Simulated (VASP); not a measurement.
Input:

```xyz
6
Lattice="2.7221 0.0000 0.0000 -1.3611 2.3574 0.0000 0.0000 0.0000 27.9030" Properties=species:S:1:pos:R:3 pbc="T T T"
Ru     1.3611     0.7858    10.7342
Ru     0.0000     1.5716     8.5894
Ru     1.3611     0.7858    15.0239
Ru     0.0000     1.5716    12.8791
Ru     1.3611     0.7858    19.3136
Ru     0.0000     1.5716    17.1687
```

Level of theory: PBE GGA, VASP's PBE PAW potentials (set 64) (plane waves; VASP 6.6.1). Run with PREC = Normal, EDIFF = 1E-5, 400 eV cut-off, 12×12×1 Γ-centred mesh, first-order Methfessel-Paxton smearing of 0.10 eV, potentials Ru_pv.

**Question.** The ions are relaxed. Which structure does the run end with?

**Answer.** 
```xyz
6
Lattice="2.7221 0.0000 0.0000 -1.3611 2.3574 0.0000 0.0000 0.0000 27.9030" Properties=species:S:1:pos:R:3 pbc="T T T"
Ru     1.3611     0.7858    10.7152
Ru     0.0000     1.5716     8.6482
Ru     1.3611     0.7858    15.0464
Ru     0.0000     1.5716    12.8566
Ru     1.3611     0.7858    19.2547
Ru     0.0000     1.5716    17.1878
```

**Question.** How much energy does the relaxation gain?

**Answer.** The energy (σ→0) changes by -11.4 meV/atom, in 8 ionic steps.

The cell is a thin slab with vacuum, built from Ru (hcp): (001) face.
